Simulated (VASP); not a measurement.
# Nb2CrB2 (Pmmm) in VASP: a series of runs

Nb2CrB2 is run at these levels: PBE; tasks: single point.

All numbers are computed with VASP 6.6.1; they aren't measurements. Logs are shortened: lines on timing, memory, paths and dates and some standing lists are left out, and cuts for length are marked.

## 1. The cell of the first run

The structure is orthorhombic, space group Pmmm (No. 47). The conventional cell has a = 2.701 Å, b = 4.730 Å, c = 5.107 Å, α = 90.00°, β = 90.00°, γ = 90.00°. Within 2.8 Å of Nb (site symmetry m2m) lie 4 Nb at 2.01 to 2.72 Å and 4 B at 2.26 Å. Cr (site symmetry mmm) has 2 B at 1.36 Å within 1.8 Å. Within 1.8 Å of B (site symmetry mm2) lie 1 Cr at 1.36 Å.

The cell was generated, and may not be a known phase.

## 2. Single point, PBE, collinear spin, ferromagnetic start

INCAR

```
SYSTEM = Nb2CrB2
PREC = Accurate
ENCUT = 500
EDIFF = 1E-6
ISMEAR = 0
SIGMA = 0.1
LREAL = .False.
LASPH = .True.
NELM = 200
ALGO = Normal
ISIF = 2
LWAVE = .False.
LCHARG = .False.
ISPIN = 2
MAGMOM = 0 0 3 0 0
LORBIT = 11
LMAXMIX = 4
GGA = PE
NBANDS = 34
GGA_COMPAT = .False.
```

KPOINTS

```
Automatic mesh
0
Gamma
  6 4 4
  0 0 0
```

POSCAR

```
Nb2CrB2
1.0
    2.7013828700      0.0000000000      0.0000000000
    0.0000000000      4.7302922200      0.0000000000
    0.0000000000      0.0000000000      5.1073327000
Nb Cr B
2 1 2
Direct
    0.5000000000      0.7124576200      0.5000000000
    0.5000000000      0.2875423800      0.5000000000
    0.0000000000      0.0000000000      0.0000000000
    0.0000000000      0.0000000000      0.7327788400
    0.0000000000      0.0000000000      0.2672211600
```

Potentials or basis: VASP PAW PBE potentials, release 64 (Nb_sv, Cr_pv, B).

On the command line:

```sh
$ cat potpaw_PBE.64/Nb_sv/POTCAR potpaw_PBE.64/Cr_pv/POTCAR potpaw_PBE.64/B/POTCAR > POTCAR
$ mpirun -np 1 vasp_std > vasp.out
```

OUTCAR:

```text
SYSTEM = Nb2CrB2
   PREC = Accurate
   ENCUT = 500
   EDIFF = 1E-6
   ISMEAR = 0
   LREAL = .False.
   LASPH = .True.
   NELM = 200
   ISIF = 2
   ISPIN = 2
   LORBIT = 11
   GGA = PE

 ion  position               nearest neighbor table
   1  0.500  0.712  0.500-   2 2.01   4 2.26   5 2.26   4 2.26   5 2.26   2 2.72
   2  0.500  0.288  0.500-   1 2.01   4 2.26   5 2.26   4 2.26   5 2.26   1 2.72
   3  0.000  0.000  0.000-   4 1.36   5 1.36
   4  0.000  0.000  0.733-   3 1.36   2 2.26   1 2.26   1 2.26   2 2.26
   5  0.000  0.000  0.267-   3 1.36   2 2.26   1 2.26   1 2.26   2 2.26

  LATTYP: Found a simple orthorhombic cell.
 ALAT       =     2.7013828700
 B/A-ratio  =     1.7510632323
 C/A-ratio  =     1.8906363688

  Lattice vectors:

 A1 = (   2.7013828700,   0.0000000000,   0.0000000000)
 A2 = (   0.0000000000,   4.7302922200,   0.0000000000)
 A3 = (   0.0000000000,   0.0000000000,   5.1073327000)

Analysis of symmetry for initial positions (statically):
=====================================================================
 Subroutine PRICEL returns:
 Original cell was already a primitive cell.

 Routine SETGRP: Setting up the symmetry group for a
 simple orthorhombic supercell.

 Subroutine GETGRP returns: Found  8 space group operations
 (whereof  8 operations were pure point group operations)
 out of a pool of  8 trial point group operations.

The static configuration has the point symmetry D_2h.

Analysis of symmetry for dynamics (positions and initial velocities):
=====================================================================
 Subroutine PRICEL returns:
 Original cell was already a primitive cell.

 Routine SETGRP: Setting up the symmetry group for a
 simple orthorhombic supercell.

 Subroutine GETGRP returns: Found  8 space group operations
 (whereof  8 operations were pure point group operations)
 out of a pool of  8 trial point group operations.

The dynamic configuration has the point symmetry D_2h.

Analysis of structural, dynamic, and magnetic symmetry:
=====================================================================
 Subroutine PRICEL returns:
 Original cell was already a primitive cell.

 Routine SETGRP: Setting up the symmetry group for a
 simple orthorhombic supercell.

 Subroutine GETGRP returns: Found  8 space group operations
 (whereof  8 operations were pure point group operations)
 out of a pool of  8 trial point group operations.

The overall configuration has the point symmetry D_2h.

 Subroutine INISYM returns: Found  8 space group operations
 (whereof  8 operations are pure point group operations),
 and found     1 'primitive' translations

[... 138 lines left out ...]

 number of electron      43.9999990 magnetization       0.0009518

 Free energy of the ion-electron system (eV)
  ---------------------------------------------------
  ext. energy  EPLUGINS =         0.00000000
  ---------------------------------------------------
  free energy    TOTEN  =       -28.09874506 eV

  energy without entropy =      -28.08636406  energy(sigma->0) =      -28.09255456

 E-fermi :   8.8965     XC(G=0): -11.6936

 val. band max:        8.8777072458   @ k =   0.1667   0.5000   0.5000
 cond. band min:       8.9193126986   @ k =   0.1667   0.0000   0.0000
 fundamental gap:      0.0416054528
 Fermi energy:         8.8965179266

 spin component 1

 k-point     1 :       0.0000    0.0000    0.0000
  band No.  band energies     occupation
      1     -46.3507      1.00000
      2     -44.7376      1.00000
      3     -35.3923      1.00000
      4     -33.6230      1.00000
      5     -33.3654      1.00000
      6     -24.9743      1.00000
[... 877 lines left out ...]
     33      17.1058      0.00000
     34      17.7832      0.00000

 [... further k-points ...]

 spin component 2

 k-point     1 :       0.0000    0.0000    0.0000
  band No.  band energies     occupation
      1     -46.3507      1.00000
      2     -44.7376      1.00000
      3     -35.3920      1.00000
      4     -33.6223      1.00000
      5     -33.3650      1.00000
      6     -24.9743      1.00000
[... 877 lines left out ...]
     33      17.1054      0.00000
     34      17.7835      0.00000

 [... further k-points ...]

------------------------ aborting loop because EDIFF is reached ----------------------------------------

  FORCE on cell =-STRESS in cart. coord.  units (eV):
  Direction    XX          YY          ZZ          XY          YZ          ZX
  --------------------------------------------------------------------------------------
  -------------------------------------------------------------------------------------
  Total       12.3104641     27.8056389     52.7490593      0.0000000      0.0000000      0.0000000
  in kB      302.2155077    682.6140133   1294.9620447      0.0000000      0.0000000      0.0000000
  external PRESSURE =     759.9305219 kB  Pullay stress =       0.0000000 kB

 VOLUME and BASIS-vectors are now :
 -----------------------------------------------------------------------------
  energy-cutoff  :      500.00
  volume of cell :       65.26
      direct lattice vectors                 reciprocal lattice vectors
     2.701382870  0.000000000  0.000000000     0.370180773  0.000000000  0.000000000
     0.000000000  4.730292220  0.000000000     0.000000000  0.211403430  0.000000000
     0.000000000  0.000000000  5.107332700     0.000000000  0.000000000  0.195796918

 POSITION                                       TOTAL-FORCE (eV/Angst)
 -----------------------------------------------------------------------------------
      1.35069      3.37013      2.55367         0.000000      6.864639      0.000000
      1.35069      1.36016      2.55367         0.000000     -6.864639      0.000000
      0.00000      0.00000      0.00000         0.000000      0.000000      0.000000
      0.00000      0.00000      3.74255         0.000000      0.000000    -17.536662
      0.00000      0.00000      1.36479        -0.000000      0.000000     17.536662
 -----------------------------------------------------------------------------------
    total drift:                               -0.000000     -0.000000      0.000000

  FREE ENERGIE OF THE ION-ELECTRON SYSTEM (eV)
  ---------------------------------------------------
  free  energy   TOTEN  =       -28.0987450646 eV

  energy  without entropy=      -28.0863640632  energy(sigma->0) =      -28.09255456

 total charge

# of ion       s       p       d       tot
------------------------------------------
    1        2.187   6.047   3.157  11.391
    2        2.187   6.047   3.157  11.391
    3        0.453   6.435   5.481  12.368
    4        0.847   1.523   0.000   2.370
    5        0.847   1.523   0.000   2.370
--------------------------------------------------
tot          6.521  21.575  11.796  39.891

 magnetization (x)

# of ion       s       p       d       tot
------------------------------------------
    1        0.000  -0.000   0.000   0.000
    2        0.000  -0.000   0.000   0.000
    3        0.000   0.000   0.000   0.000
    4       -0.000  -0.000   0.000  -0.000
    5       -0.000  -0.000   0.000  -0.000
--------------------------------------------------
tot          0.000  -0.000   0.001   0.001
```

OSZICAR:

```text
N       E                     dE             d eps       ncg     rms          rms(c)
DAV:   1     0.552946358746E+03    0.55295E+03   -0.23007E+04  4904   0.133E+03
DAV:   2     0.110558015522E+02   -0.54189E+03   -0.51793E+03  5108   0.507E+02
DAV:   3    -0.304833319715E+02   -0.41539E+02   -0.39122E+02  8236   0.125E+02
DAV:   4    -0.335341794234E+02   -0.30508E+01   -0.30024E+01  7968   0.276E+01
DAV:   5    -0.336363702405E+02   -0.10219E+00   -0.10201E+00  7744   0.470E+00    0.369E+01
DAV:   6    -0.288633207661E+02    0.47730E+01   -0.26409E+01  6292   0.306E+01    0.166E+01
DAV:   7    -0.315488519360E+02   -0.26855E+01   -0.41644E+01  6334   0.414E+01    0.203E+01
DAV:   8    -0.280631688873E+02    0.34857E+01   -0.82019E+00  6572   0.201E+01    0.688E+00
DAV:   9    -0.281039937106E+02   -0.40825E-01   -0.55101E-01  6478   0.430E+00    0.401E+00
DAV:  10    -0.280930389151E+02    0.10955E-01   -0.11578E-01  7036   0.227E+00    0.228E+00
DAV:  11    -0.280974268761E+02   -0.43880E-02   -0.28386E-02  6808   0.113E+00    0.901E-01
DAV:  12    -0.280987168360E+02   -0.12900E-02   -0.67997E-03  6994   0.542E-01    0.242E-01
DAV:  13    -0.280987435208E+02   -0.26685E-04   -0.13921E-03  6598   0.283E-01    0.836E-02
DAV:  14    -0.280987440493E+02   -0.52852E-06   -0.18341E-04  7608   0.888E-02    0.732E-02
DAV:  15    -0.280987458325E+02   -0.17832E-05   -0.36634E-05  7524   0.370E-02    0.326E-02
DAV:  16    -0.280987450646E+02    0.76794E-06   -0.97029E-06  5992   0.222E-02
   1 F= -.28098745E+02 E0= -.28092555E+02  d E =-.123810E-01  mag=     0.0006
```

It took 5 min on 1 thread of Oxide Virtual Turin-like, shared host; peak memory 0.23 GiB.

What came out:

| Property | Result |
| --- | --- |
| Free energy | -28.0987 eV |
| Pressure | 76.0 GPa |
| Largest force | 17.537 eV/Å |
| Band gap on the k mesh | zero (filled and empty bands overlap) |
| Net moment | 0.00 μB per cell |
| Valence electrons inside the program's atomic spheres | Nb 11.39; Cr 12.37; B 2.37 |

Forces on the atoms (eV/Å):
```
Nb    0.000   6.865   0.000
Nb    0.000  -6.865   0.000
Cr    0.000   0.000   0.000
B     0.000   0.000 -17.537
B     0.000   0.000  17.537
```

Levels at points of the mesh, in eV from the Fermi level:
Spin up:
| k point | band 19 | band 20 | band 21 | band 22 | band 23 | band 24 | band 25 | band 26 |
| --- | --- | --- | --- | --- | --- | --- | --- | --- |
| (0.00, 0.00, 0.00) | -2.76 | -1.58 | -1.03 | -0.80 | -0.29 | 1.23 | 2.32 | 2.56 |
| (0.50, 0.00, 0.00) | -1.19 | -1.16 | -1.15 | -0.71 | 1.02 | 1.24 | 3.77 | 3.86 |
| (0.00, 0.50, 0.00) | -2.50 | -1.77 | -0.48 | 0.05 | 0.69 | 1.13 | 1.26 | 1.82 |
| (0.50, 0.50, 0.00) | -1.81 | -0.95 | -0.38 | -0.28 | 0.71 | 1.25 | 2.16 | 2.32 |
| (0.00, 0.00, 0.50) | -2.59 | -1.23 | -1.05 | -0.84 | -0.18 | 0.92 | 1.18 | 2.74 |
| (0.50, 0.00, 0.50) | -2.50 | -0.92 | -0.86 | 0.40 | 1.08 | 1.79 | 2.73 | 3.22 |
| (0.00, 0.50, 0.50) | -2.04 | -1.60 | -0.55 | 0.42 | 0.45 | 0.72 | 1.10 | 1.19 |
| (0.50, 0.50, 0.50) | -2.58 | -1.20 | -0.84 | 0.47 | 1.29 | 1.98 | 2.84 | 3.48 |
Spin down:
```csv
k point,band 18,band 19,band 20,band 21,band 22,band 23,band 24,band 25,band 26,band 27
"(0.00, 0.00, 0.00)",-3.54,-2.76,-1.58,-1.03,-0.80,-0.29,1.23,2.32,2.56,3.55
"(0.50, 0.00, 0.00)",-2.02,-1.19,-1.16,-1.15,-0.71,1.02,1.24,3.77,3.86,3.99
"(0.00, 0.50, 0.00)",-2.71,-2.50,-1.77,-0.48,0.05,0.69,1.13,1.26,1.82,2.75
"(0.50, 0.50, 0.00)",-3.91,-1.81,-0.95,-0.38,-0.28,0.71,1.25,2.16,2.32,2.94
"(0.00, 0.00, 0.50)",-2.98,-2.58,-1.23,-1.05,-0.84,-0.18,0.92,1.18,2.74,3.33
"(0.50, 0.00, 0.50)",-2.89,-2.50,-0.92,-0.86,0.40,1.08,1.79,2.73,3.22,4.26
"(0.00, 0.50, 0.50)",-2.52,-2.04,-1.60,-0.55,0.42,0.45,0.72,1.10,1.19,1.58
"(0.50, 0.50, 0.50)",-3.03,-2.58,-1.20,-0.84,0.47,1.29,1.98,2.84,3.48,4.04
```

Caveat: the k points lie up to 0.39 Å⁻¹ apart, too coarse for converged energies and pressures of a metal; atoms lie so close that the PAW spheres overlap strongly, which falsifies energies and pressures; the moments typed at the start vanished in this run; forces of over 1 eV/Å act on the atoms, so gaps and moduli don't describe the material at rest.

## 3. Single point, PBE, collinear spin, ferromagnetic start

This run uses another cell than the first one, of 19.24 Å³/atom.

INCAR

```
SYSTEM = Nb2CrB2
  ALGO = Normal
  EDIFF = 1E-6
  ENCUT = 500
  GGA = PE
  GGA_COMPAT = .False.
  ISIF = 2
  ISMEAR = 0
  ISPIN = 2
  LASPH = .True.
  LCHARG = .True.
  LELF = .True.
  LMAXMIX = 4
  LORBIT = 11
  LREAL = .False.
  LVHAR = .True.
  LWAVE = .False.
  MAGMOM = 0 0 3 0 0
  NBANDS = 34
  NELM = 200
  PREC = Accurate
  SIGMA = 0.1
```

KPOINTS

```
k-points
0
Gamma
  6 4 4
  0 0 0
```

POSCAR

```
Nb2CrB2
1.0
    2.9736757168      0.0000000000      0.0000000000
    0.0000000000      5.7731810888      0.0000000000
    0.0000000000      0.0000000000      5.6031947478
Nb Cr B
2 1 2
Direct
    0.5000000000      0.7409049837      0.5000000000
    0.5000000000      0.2590950163      0.5000000000
    0.0000000000      0.0000000000      0.0000000000
    0.0000000000      0.0000000000      0.6464021421
    0.0000000000      0.0000000000      0.3535978579
```

Potentials or basis: VASP PAW PBE potentials, release 64 (Nb_sv, Cr_pv, B).

On the command line:

```sh
$ cat potpaw_PBE.64/Nb_sv/POTCAR potpaw_PBE.64/Cr_pv/POTCAR potpaw_PBE.64/B/POTCAR > POTCAR
$ mpirun -np 1 vasp_std > vasp.out
```

It took 10 min on 1 thread of Oxide Virtual Turin-like, shared host; peak memory 0.31 GiB.

The run converged. Its results:

```
Free energy                                           : -38.7972 eV
Pressure                                              : -0.1 GPa
Largest force                                         : 0.004 eV/Å
Net moment                                            : 2.94 μB per cell
Site moments                                          : Nb -0.01; Cr +2.78; B -0.04 μB
Valence electrons inside the program's atomic spheres : Nb 10.68; Cr 10.66; B 2.04
```

Forces in eV/Å, atoms in the order of the input:
```
Nb   0.000  0.004  0.000
Nb   0.000 -0.004  0.000
Cr   0.000  0.000  0.000
B    0.000  0.000  0.004
B    0.000  0.000 -0.004
```

Stress tensor (GPa, compression positive):
```
-0.18  0.00  0.00
 0.00 -0.13  0.00
 0.00  0.00  0.04
```

Levels at points of the mesh, in eV from the Fermi level:
Spin up:
```
           k point  band 19  band 20  band 21  band 22  band 23  band 24  band 25  band 26  band 27  band 28
(0.00, 0.00, 0.00)    -1.86    -1.45    -0.87    -0.31    -0.28    -0.25    -0.25     1.56     1.58     2.34
(0.50, 0.00, 0.00)    -1.52    -0.86    -0.67    -0.37     0.04     0.29     1.99     2.30     2.34     2.41
(0.00, 0.50, 0.00)    -1.60    -1.23    -0.92    -0.85    -0.54    -0.51    -0.25     1.70     1.73     2.27
(0.50, 0.50, 0.00)    -1.62    -0.53    -0.13     0.12     0.13     0.30     0.37     0.42     1.40     2.27
(0.00, 0.00, 0.50)    -1.53    -1.11    -0.77    -0.53    -0.37    -0.26    -0.09     1.03     1.68     2.55
(0.50, 0.00, 0.50)    -1.39    -1.14    -0.94    -0.16     0.19     0.60     1.23     1.41     1.82     2.59
(0.00, 0.50, 0.50)    -1.30    -0.96    -0.92    -0.72    -0.70    -0.27     0.07     1.01     1.06     1.18
(0.50, 0.50, 0.50)    -1.11    -1.02    -0.92    -0.18     0.34     0.36     0.38     1.19     1.32     1.84
```
Spin down:
| k point | band 16 | band 17 | band 18 | band 19 | band 20 | band 21 | band 22 | band 23 | band 24 | band 25 |
| --- | --- | --- | --- | --- | --- | --- | --- | --- | --- | --- |
| (0.00, 0.00, 0.00) | -2.44 | -2.07 | -1.15 | -0.92 | -0.29 | -0.20 | -0.10 | 0.48 | 1.06 | 2.31 |
| (0.50, 0.00, 0.00) | -2.87 | -2.63 | -2.43 | -0.52 | -0.32 | 0.51 | 1.14 | 1.99 | 2.32 | 2.32 |
| (0.00, 0.50, 0.00) | -1.67 | -1.53 | -1.17 | -1.11 | -0.57 | -0.39 | -0.13 | 0.57 | 1.45 | 1.67 |
| (0.50, 0.50, 0.00) | -2.82 | -2.75 | -2.72 | -0.18 | 0.08 | 0.30 | 0.36 | 0.50 | 1.87 | 2.03 |
| (0.00, 0.00, 0.50) | -2.42 | -2.18 | -1.35 | -0.61 | -0.24 | -0.24 | -0.24 | 0.96 | 1.59 | 2.28 |
| (0.50, 0.00, 0.50) | -2.82 | -2.18 | -0.95 | -0.66 | 0.10 | 0.66 | 1.18 | 1.47 | 1.65 | 1.75 |
| (0.00, 0.50, 0.50) | -1.81 | -1.48 | -0.86 | -0.72 | -0.60 | -0.50 | -0.30 | 1.10 | 1.35 | 1.67 |
| (0.50, 0.50, 0.50) | -2.59 | -2.50 | -0.47 | -0.03 | 0.16 | 0.36 | 0.43 | 0.55 | 1.13 | 1.29 |

Caveat: a cell with one magnetic atom can't hold antiferromagnetic order, which such compounds often take.

The gap in the log of VASP goes by the Fermi energy; the results here count the filled bands.